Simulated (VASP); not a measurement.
OSZICAR of a VASP run on Mg₂₇Se₂₇:

**OSZICAR**
```
       N       E                     dE             d eps       ncg     rms          rms(c)
DAV:   1     0.138087580512E+04    0.13809E+04   -0.77552E+04   272   0.109E+03
DAV:   2    -0.290571120134E+02   -0.14099E+04   -0.13448E+04   360   0.202E+02
DAV:   3    -0.205493221386E+03   -0.17644E+03   -0.17556E+03   304   0.754E+01
DAV:   4    -0.210510799081E+03   -0.50176E+01   -0.50056E+01   304   0.148E+01
DAV:   5    -0.210592945818E+03   -0.82147E-01   -0.81963E-01   328   0.193E+00    0.158E+01
RMM:   6    -0.200672197393E+03    0.99207E+01   -0.18994E+01   272   0.639E+00    0.935E+00
RMM:   7    -0.199861325277E+03    0.81087E+00   -0.18150E+01   272   0.624E+00    0.524E+00
RMM:   8    -0.200281818530E+03   -0.42049E+00   -0.42405E+00   272   0.320E+00    0.284E+00
RMM:   9    -0.199901570218E+03    0.38025E+00   -0.94053E-01   272   0.163E+00    0.480E-01
RMM:  10    -0.199945246681E+03   -0.43676E-01   -0.45385E-01   272   0.102E+00    0.931E-01
RMM:  11    -0.199919043727E+03    0.26203E-01   -0.58443E-02   272   0.452E-01    0.346E-01
RMM:  12    -0.199917474971E+03    0.15688E-02   -0.14291E-02   272   0.206E-01    0.909E-02
RMM:  13    -0.199917689347E+03   -0.21438E-03   -0.53328E-03   272   0.120E-01    0.661E-02
RMM:  14    -0.199917614147E+03    0.75200E-04   -0.39023E-04   272   0.453E-02    0.305E-02
RMM:  15    -0.199917640360E+03   -0.26214E-04   -0.31891E-04   272   0.293E-02    0.379E-02
RMM:  16    -0.199917609147E+03    0.31214E-04   -0.67448E-05   263   0.144E-02    0.114E-02
RMM:  17    -0.199917615482E+03   -0.63350E-05   -0.75007E-05   257   0.129E-02
   1 F= -.19991762E+03 E0= -.19991762E+03  d E =-.199918E+03
```

Problem. Which electronic solver shows in the log?

Solution. It is blocked Davidson (ALGO = Normal, or the opening steps of other solvers) and then RMM-DIIS (ALGO = Fast or VeryFast). The INCAR had ALGO = Fast.

Problem. Can the final energy be trusted as converged?

Solution. The run converged. It stopped with EDIFF = 1E-5, NELM = 100, NSW = 20 and EDIFFG = -0.03 after 1 ionic step (PBE GGA, plane waves, VASP's PBE PAW potentials (set 64)). The supercell is sampled at Γ alone, which is coarse: total energies, pressure and levels can be off, energies of defects by several tenths of an eV.

The cell is a supercell, built from a database entry that may be metastable or hypothetical.
